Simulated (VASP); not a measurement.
Set up this calculation in VASP 6.6.1, as the native input.

```yaml
Task: single point
Functional: LDA
Potentials_or_basis: VASP PAW LDA potentials, release 64 (Th, Br)
Cutoff: 520 eV
k_mesh: 8 × 8 × 8
Occupations: gaussian, width 0.05 eV
Spin: no spin polarisation
Dipole_correction: no
Further_INCAR_settings: ALGO = Normal; EDIFF = 1e-07; NBANDS = 24
```

The structure of ThBr3 lies in POSCAR:

```
ThBr3
1.0
    0.0000000000      3.5468209986      3.5468209986
    3.5468209986      0.0000000000      3.5468209986
    3.5468209986      3.5468209986      0.0000000000
Th Br
1 3
Direct
    0.0000000000      0.0000000000      0.0000000000
    0.5000000000      0.5000000000      0.5000000000
    0.2500000000      0.2500000000      0.2500000000
    0.7500000000      0.7500000000      0.7500000000
```

The cell comes from a database or a generator and needn't be the stable form of this composition.

These files were run (other wordings do the same):

INCAR

```
PREC = Accurate ; ENCUT = 520
EDIFF = 1E-7 ; ISMEAR = 0
SIGMA = 0.05 ; LREAL = F
LASPH = T ; NELM = 100
ALGO = Normal ; ISIF = 2
LWAVE = F ; LCHARG = F
GGA = CA ; NBANDS = 24
```

KPOINTS

```
Automatic mesh
0
Gamma
  8 8 8
```

Potentials or basis: VASP PAW LDA potentials, release 64 (Th, Br).

Command:

```console
$ cat potpaw_LDA.64/Th/POTCAR potpaw_LDA.64/Br/POTCAR > POTCAR
$ mpirun -np 1 vasp_std > vasp.out
```

It gave:

| Quantity | Value |
| --- | --- |
| Pressure | 3.7 GPa |
| Band gap on the k mesh | none (metal or under the smearing width) |

Caveat: spin-orbit coupling is left out, which moves the levels of the heavy elements; an odd number of electrons without spin polarisation forces a metal; a magnetic or distorted state may lie lower.

Run time: 72 s on 1 thread of Intel(R) Xeon(R) Platinum 8488C (Sapphire Rapids) (shared host), peak memory 0.24 GiB.
